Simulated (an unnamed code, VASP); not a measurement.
**TiSeS in two plane-wave programs**

Wanted: the spread between two codes on one cell, functional and k mesh. The cell is taken from a series of runs on this material, whose earlier steps may have relaxed, scaled, displaced or heated it; both programs get it as it stands.

Main program and level: unnamed code; plane waves, with VASP 6.6.1 beside it; PBEsol.

## 1. The starting structure

The cell holds 3 atoms: 1 Ti, 1 S and 1 Se. Cell: a = 3.410 Å, b = 3.539 Å, c = 30.000 Å, α = 90.0°, β = 90.0°, γ = 118.8°. Vacuum lies along c.

Structure file:

```cif
data_structure
_symmetry_space_group_name_H-M 'P 1'
_symmetry_Int_Tables_number 1
_cell_length_a 3.4099
_cell_length_b 3.5386
_cell_length_c 30.0000
_cell_angle_alpha 90.000
_cell_angle_beta 90.000
_cell_angle_gamma 118.805
_cell_volume 317.20
loop_
_atom_site_label
_atom_site_type_symbol
_atom_site_fract_x
_atom_site_fract_y
_atom_site_fract_z
_atom_site_occupancy
Ti1 Ti 0.00093 0.00185 0.33545 1
S2 S 0.33001 0.66001 0.37881 1
Se3 Se 0.66907 0.33813 0.28240 1
```

## 2. The unnamed code: zone-centre phonons, PBEsol, pair 1

The unnamed code runs on its PAW soft_1 files.

Second derivatives magnify differences that forces hide, and they need a tight electronic threshold.

input.yaml

```yaml
crystal:
  lattice:
    - [3.4099453813, 0.0, 0.0]
    - [-1.7049726907, 3.1007542918, 0.0]
    - [0.0, 0.0, 30.0]
  atoms:
    - { symbol: Ti, position: [0.0009269701, 0.0018539402, 0.335453767] }
    - { symbol: S, position: [0.3300072515, 0.6600145031, 0.3788124411] }
    - { symbol: Se, position: [0.6690657783, 0.3381315565, 0.2824004585] }
  periodic: [true, true, false]
kpoints:
  mp_grid: { grid: [15, 15, 1] }
hamiltonian:
  xc: pbesol
  pseudopotentials: { kind: paw, paw: { folder: soft_1 }, xc_functional: pbe }
scf:
  occupations: { method: methfessel_paxton, width: 0.2 }
output:
  eigenvalues: true
phonons:
  method: dfpt
```

The run is started by

```bash
> dft run input.yaml --threads 8 --pin off --max-ram 16384MiB --backend cpu --events-out ev --progress --plain --runs-dir out
```

Numbers of over 12 decimals in the logs are rounded to 6 here.

Output:

```text
zone centre: on kpoints.mp_grid the ground state, and the responses unless they are solved on pairs of k-points, stand on 64 of the mesh's 225 k-points, reduced under 2 symmetry operations, with k and −k counted as one. Each operation leaves every solved displacement unchanged or reverses it
Engine: dft, x86_64-unknown-linux-gnu
Pseudopotentials: kind: paw
Pseudopotential: Ti, paw, valence charge 12, recommended cutoff 420 eV (normal), soft_1/Ti.paw
Pseudopotential: S, paw, valence charge 6, recommended cutoff 420 eV (normal), soft_1/S.paw
Pseudopotential: Se, paw, valence charge 16, recommended cutoff 420 eV (normal), soft_1/Se.paw
Functional definition: PBEsol
  exchange = pbesol_x
  correlation = pbesol_c
Crystal: 3 atoms, lattice volume = 317.202 Å³
Basis set: ecut = 420 eV, 6139 PW (Γ), exchange–correlation on 48×48×432 points (8 copies of the dense FFT grid, shifted against one another)
Bands: 21, of which v1, the nominal top of the filled ones, is band 17 counted from 1 (16 counted from 0)
Symmetry: 2 space group operations
k-points: 64 of 225 (time reversal used)
Non-local potential: Ti, projectors of the file, l = 0: 3, l = 1: 2, l = 2: 3, l = 3: 1
Non-local potential: S, projectors of the file, l = 0: 2, l = 1: 2, l = 2: 1
Non-local potential: Se, projectors of the file, l = 0: 2, l = 1: 2, l = 2: 3, l = 3: 1
PAW form: soft (Blöchl's): semilocal exchange-correlation on the pseudo side does not see the compensation charge
PAW frozen core: Ti, regenerated for the run's functional, and the local potential with it (the file was generated under x = pbe(κ = 0.804, μ = 0.219515), c = pbe(β = 0.066725))
PAW frozen core: S, regenerated for the run's functional, and the local potential with it (the file was generated under x = pbe(κ = 0.804, μ = 0.219515), c = pbe(β = 0.066725))
PAW frozen core: Se, regenerated for the run's functional, and the local potential with it (the file was generated under x = pbe(κ = 0.804, μ = 0.219515), c = pbe(β = 0.066725))
PAW one-centre angular grid: Ti, 590 points (default); XC on 64 Gauss nodes
PAW one-centre angular grid: S, 110 points (default); XC on 64 Gauss nodes
PAW one-centre angular grid: Se, 590 points (default); XC on 64 Gauss nodes
Initial density: superposition of atomic densities (neutral atoms: chi_scale 0, normalization atom)
Initial wavefunctions: pseudopotential atomic-orbital guess
Functional: x = pbesol(κ = 0.804, μ = 0.123457), c = pbesol(β = 0.046)
SCF iter   1: F=—  HF=-8787.405959 eV  |F-HF|=—  |Δ(HF+E_count)|=         —  Δρ=2.73e-2  dr2=2.96e0  ethr=3.10e-3  ⟨swp⟩=14.2  Hψ=10648  notcnv=0
preconditioner: auto → LDOS  [insulator: Δε(μ)=0.195 eV  Ē_g=7.552 eV  σ=0.200 eV  W_gap=0.66  n_scr=16 (ndim 8)  ℏωp=8.3 eV  f_vac=0.769  D(μ)=0.18/eV (n_scr^D=2)  ε∞_Penn≈2.2  β→1.0]
SCF iter   2: F=—  HF=-8791.177529 eV  |F-HF|=—  |Δ(HF+E_count)|=    3.77e0  S|Δr|=    0.00e0  Δρ=1.10e-1  dr2=5.97e1  ethr=3.10e-3  ⟨swp⟩=5.1  Hψ=4270  notcnv=0  recentre
SCF iter   3: F=—  HF=-8786.870579 eV  |F-HF|=—  |Δ(HF+E_count)|=    4.31e0  S|Δr|=    0.00e0  Δρ=1.65e-2  dr2=1.10e0  ethr=3.10e-3  ⟨swp⟩=4.7  Hψ=4484  notcnv=0
SCF iter   4: F=—  HF=-8786.676503 eV  |F-HF|=—  |Δ(HF+E_count)|=   1.94e-1  S|Δr|=    0.00e0  Δρ=4.78e-3  dr2=1.45e-1  ethr=3.10e-3  ⟨swp⟩=2.9  Hψ=2489  notcnv=0
SCF iter   5: F=—  HF=-8786.660398 eV  |F-HF|=—  |Δ(HF+E_count)|=   1.61e-2  S|Δr|=    0.00e0  Δρ=2.20e-3  dr2=5.51e-2  ethr=4.26e-4  ⟨swp⟩=2.9  Hψ=2188  notcnv=0
SCF iter   6: F=—  HF=-8786.654094 eV  |F-HF|=—  |Δ(HF+E_count)|=   6.30e-3  S|Δr|=    0.00e0  Δρ=8.02e-4  dr2=3.42e-3  ethr=1.62e-4  ⟨swp⟩=2.7  Hψ=1885  notcnv=0
SCF iter   7: F=—  HF=-8786.653401 eV  |F-HF|=—  |Δ(HF+E_count)|=   6.93e-4  S|Δr|=    0.00e0  Δρ=1.25e-4  dr2=3.14e-4  ethr=1.01e-5  ⟨swp⟩=3.3  Hψ=2534  notcnv=0
SCF iter   8: F=—  HF=-8786.653382 eV  |F-HF|=—  |Δ(HF+E_count)|=   1.96e-5  S|Δr|=    0.00e0  Δρ=4.41e-5  dr2=1.78e-5  ethr=9.25e-7  ⟨swp⟩=2.6  Hψ=2031  notcnv=0
SCF iter   9: F=—  HF=-8786.653382 eV  |F-HF|=—  |Δ(HF+E_count)|=   2.16e-7  S|Δr|=    0.00e0  Δρ=1.22e-5  dr2=1.66e-6  ethr=5.24e-8  ⟨swp⟩=3.2  Hψ=2563  notcnv=0
SCF iter  10: F=—  HF=-8786.653440 eV  |F-HF|=—  |Δ(HF+E_count)|=   5.86e-5  S|Δr|=    0.00e0  Δρ=4.60e-6  dr2=2.35e-7  ethr=4.89e-9  ⟨swp⟩=2.9  Hψ=2542  notcnv=0
SCF iter  11: F=—  HF=-8786.653440 eV  |F-HF|=—  |Δ(HF+E_count)|=   1.99e-8  S|Δr|=    0.00e0  Δρ=1.58e-6  dr2=2.67e-8  ethr=6.92e-10  ⟨swp⟩=2.6  Hψ=2035  notcnv=0
SCF iter  12: F=—  HF=-8786.653440 eV  |F-HF|=—  |Δ(HF+E_count)|=   9.11e-9  S|Δr|=    0.00e0  Δρ=2.99e-7  dr2=7.84e-10  ethr=7.85e-11  ⟨swp⟩=2.6  Hψ=1987  notcnv=0
SCF iter  13: F=—  HF=-8786.653440 eV  |F-HF|=—  |Δ(HF+E_count)|=   3.25e-9  S|Δr|=    0.00e0  Δρ=7.33e-8  dr2=5.25e-11  ethr=2.30e-12  ⟨swp⟩=3.3  Hψ=2565  notcnv=0
SCF iter  14: F=-8786.653440 eV  HF=-8786.653440 eV  |F-HF|=9.46e-11  |Δ(HF+E_count)|=  5.09e-10  S|Δr|=    0.00e0  Δρ=2.14e-8  dr2=1.25e-12  ethr=1.00e-12  ⟨swp⟩=13.6  Hψ=9860  notcnv=0
SCF 1 converged in 14 iterations: F = -8786.653440 eV  dr2 = 1.25e-12
  greatest PAW one-centre occupation: 1.000 electrons in one spin orbital (limit 2), on the Se atom at site 2 (counted from 0), in its partial waves of l = 2
DFPT response loops at Γ: preconditioner auto → none (partly filled bands, converged f_vac=0.778); β = 0.50; Broyden in place of MSR1
SCF converged after 14 iterations
Stability not checked: this state was not tested for a lower state beside it, because cold or Methfessel-Paxton smearing, or corrected tetrahedra, fill the levels in a way that the test cannot read (fill_not_monotonic; see scf.lower_state_search)
Free energy (F): -8786.653440 eV
Harris-Foulkes:  -8786.653440 eV  (|F-HF|=9.46e-11)
Internal energy: -8786.656741 eV  (E = F + TS)
E sigma→0 (E₀):  -8786.654265 eV
Entropy (-TS):   0.003300 eV (1.100 meV/atom)
Fermi energy:    -5.467199 eV
Step filling:    the computed levels leave a gap of 0.0024 eV = 0.0 smearing widths at the electron count; against every level under it full and every level over it empty, smearing changes F+E_penalty+E_count by +0.316 meV and its σ→0 estimate by -0.509 meV
--- Per-component energies (eV) ---
  E_band       = -1060.661378
  E_kinetic    = 494.791939
  E_local      = -64238.616266  (includes V_loc(G=0)·N_el)
  E_nonlocal   = -257.500561
  E_hartree    = 31814.359400
  E_xc         = -287.681477
  E_vxc        = -317.626916  (∫ρ·V_xc dr)
  E_paw        = -3694.623830  (= ΣΔE_a)
  E_vpaw       = -370.427993  (= ΣTr[D̂ρ^β])
  E_aug_tail   = -0.000447  (compensation charges beyond the density's cutoff)
  E_ewald      = 27381.404715
  E_core_change = 1.209786  (= ΣΔE_core)
  E_smearing   = 0.003300  (= −TS)
  E_closure    = -0.000000  (closes the sum)
  Σ components = -8786.653440   (vs F -8786.653440, Δ=0.00e0)
--- Band table (eV; the first three rows and the last of 64) ---
  k-point 0: bands = [... 13 lower, -8.2121, -6.9512, -5.3937, -5.2684, -5.1093, -4.9830, -4.4549, -1.9612]
  k-point 1: bands = [... 13 lower, -8.1953, -6.8421, -5.9859, -5.4486, -5.0593, -4.6552, -4.3128, -2.2174]
  k-point 2: bands = [... 13 lower, -8.1513, -6.9038, -6.5832, -5.8114, -5.0650, -4.3352, -4.0940, -2.6569]
  k-point 63: bands = [... 13 lower, -8.6416, -8.3550, -7.8482, -7.1980, -4.7752, -4.2106, -3.8348, -2.8997]
--- Phonons (Γ-DFPT): 9 representative perturbations + reference, on 64 of 225 k-points (Σ response iterations 39) ---
  k mesh reduced under 2 symmetry operations, with k and −k counted as one. Each operation leaves every solved displacement unchanged or reverses it
  ASR residual: 5.641e-5 → 0.000e0 eV/Å²; symmetrization residual: 2.995e-5 eV/Å²
  ASR residual per site (eV/Å²): 5.64e-5 4.50e-5 2.07e-5
  Γ frequencies (cm⁻¹): 0.00 0.00 0.00 124.72 128.12 227.27 228.32 240.81 349.82
  non-analytic LO–TO correction: not included (Born effective charges unavailable; polar crystals: no LO–TO splitting at Γ)
```

It took 52 s on 8 threads of Intel Xeon Platinum 8581C at 2.10GHz (Emerald Rapids), shared host; peak memory 2 GiB.

In the SCF lines HF is the Harris–Foulkes energy and dr2 the Hartree energy of the density residual, in eV; the loop may stop once dr2 is under the threshold and the program's other checks hold. Hψ counts applications of the Hamiltonian.

[end of part 1 of 3]

[Lines on the potential files, build, host, timing and source positions are cut from VASP's logs without a mark.]

[Logs are printed without paths, hosts, clocks, repeated set-up lines and the standing remarks that a program may print on its own settings, such as how far it seeks lower states.]

[Hosts, paths, dates, database ids (printed as entryN), source tags and the programs' standing remarks are cut or masked in the printed files.]

[VASP runs that did not converge can be left out without a line of their own.]
